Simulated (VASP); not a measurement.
Input:

```yaml
crystal:
  lattice:
    - [0.00000, 3.16078, 3.16078]
    - [3.16078, 0.00000, 3.16078]
    - [3.16078, 3.16078, 0.00000]
  atoms:
    - { symbol: Mg, position: [0.25000, 0.25000, 0.25000] }
    - { symbol: Mg, position: [0.75000, 0.75000, 0.75000] }
    - { symbol: Si, position: [0.00000, 0.00000, 0.00000] }
```

Level of theory: PBEsol GGA, VASP's PBE PAW potentials (set 64) (plane waves; VASP 6.6.1). Settings: 480 eV cut-off, 6×6×6 Γ-centred mesh, Gaussian smearing of 0.050 eV, potentials Mg Si.

Each row applies one change to this cell, which was relaxed at other settings and keeps the small stress of the first row; the atoms keep their fractional positions, so the shear rows are clamped-ion values; at a fixed cut-off the stress holds a Pulay part, so it need not integrate to ΔE exactly. Stress is in GPa, positive when the cell is compressed; gaps are those on the k-mesh, and 0.00 means metallic.

```csv
change,ΔE (meV/atom),σxx,σyy,σzz,"largest shear component, with its sign (GPa)",gap (eV)
none,0.0,0.06,0.06,0.06,0.00,0.10
shear strain γ_xz = -3.0 %,2.7,0.13,0.07,0.13,1.36,0.00
shear strain γ_xz = +3.0 %,2.7,0.13,0.07,0.13,-1.36,0.00
biaxial strain of +4.0 % in the xz plane,___,___,___,___,___,___
uniaxial strain of +2.0 % along z,2.9,-0.42,-0.42,-2.23,0.00,0.07
biaxial strain of -1.5 % in the xy plane,___,___,___,___,___,___
```

Question: Some entries are withheld; supply them.

Answer: 
- biaxial strain of +4.0 % in the xz plane, ΔE (meV/atom): 27.0
- biaxial strain of +4.0 % in the xz plane, σxx: -4.74
- biaxial strain of +4.0 % in the xz plane, σyy: -1.69
- biaxial strain of +4.0 % in the xz plane, σzz: -4.74
- biaxial strain of +4.0 % in the xz plane, largest shear component, with its sign (GPa): 0.00
- biaxial strain of +4.0 % in the xz plane, gap (eV): 0.00
- biaxial strain of -1.5 % in the xy plane, ΔE (meV/atom): 4.7
- biaxial strain of -1.5 % in the xy plane, σxx: 2.36
- biaxial strain of -1.5 % in the xy plane, σyy: 2.36
- biaxial strain of -1.5 % in the xy plane, σzz: 0.94
- biaxial strain of -1.5 % in the xy plane, largest shear component, with its sign (GPa): 0.00
- biaxial strain of -1.5 % in the xy plane, gap (eV): 0.02

Failed runs are left out.

The compound is Mg2Si in the antifluorite structure.
